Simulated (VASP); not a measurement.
VASP input:

INCAR:
```
SYSTEM = ZnSe
PREC = Accurate
ENCUT = 400
EDIFF = 1E-6
NELM = 100
ALGO = Normal
LREAL = .FALSE.
LASPH = .TRUE.
ISMEAR = 0
SIGMA = 0.05
GGA = PE
LMAXMIX = 4
LWAVE = .FALSE.
LCHARG = .FALSE.
ISIF = 2
```

File POSCAR:
```
ZnSe
1
    2.8917000000     0.0000000000     2.8917000000
    0.0000000000     2.8917000000     2.8917000000
    2.8917000000     2.8917000000     0.0000000000
Zn Se
1 1
Direct
  0.0000000000   0.0000000000   0.0000000000
  0.2500000000   0.2500000000   0.2500000000
```

File KPOINTS:
```
Automatic mesh
0
Gamma
6 6 6
0 0 0
```

POTCAR, in this order: Zn Se (PBE.64 set). Program: vasp_std.

The resulting files:

File standard output:
```
 -----------------------------------------------------------------------------
|                                                                             |
|     EEEEEEE  RRRRRR   RRRRRR   OOOOOOO  RRRRRR      ###     ###     ###     |
|     E        R     R  R     R  O     O  R     R     ###     ###     ###     |
|     E        R     R  R     R  O     O  R     R     ###     ###     ###     |
|     EEEEE    RRRRRR   RRRRRR   O     O  RRRRRR       #       #       #      |
|     E        R   R    R   R    O     O  R   R                               |
|     E        R    R   R    R   O     O  R    R      ###     ###     ###     |
|     EEEEEEE  R     R  R     R  OOOOOOO  R     R     ###     ###     ###     |
|                                                                             |
|     ERROR: the triple product of the basis vectors is negative exchange     |
|     two basis vectors                                                       |
|                                                                             |
|       ---->  I REFUSE TO CONTINUE WITH THIS SICK JOB ... BYE!!! <----       |
|                                                                             |
 -----------------------------------------------------------------------------
```

Q: From input and log, find the fault in this run and mend it.

A: The cause: the lattice vectors form a left-handed set. VASP stops with an error: ERROR: the triple product of the basis vectors is negative exchange two basis vectors ----> I REFUSE TO CONTINUE WITH THIS SICK JOB ... BYE!!! <---- To mend it, correct POSCAR.
**POSCAR**
```
ZnSe
1
    0.0000000000     2.8917000000     2.8917000000
    2.8917000000     0.0000000000     2.8917000000
    2.8917000000     2.8917000000     0.0000000000
Zn Se
1 1
Direct
  0.0000000000   0.0000000000   0.0000000000
  0.2500000000   0.2500000000   0.2500000000
```
The mended run (PBE GGA, plane waves, VASP's PBE PAW potentials (set 64)) converges, and its OSZICAR ends with
```
   1 F= -.60219885E+01 E0= -.60219885E+01  d E =-.126105E-16
```

The compound is ZnSe in the zinc blende structure. The cell was not relaxed at this level.
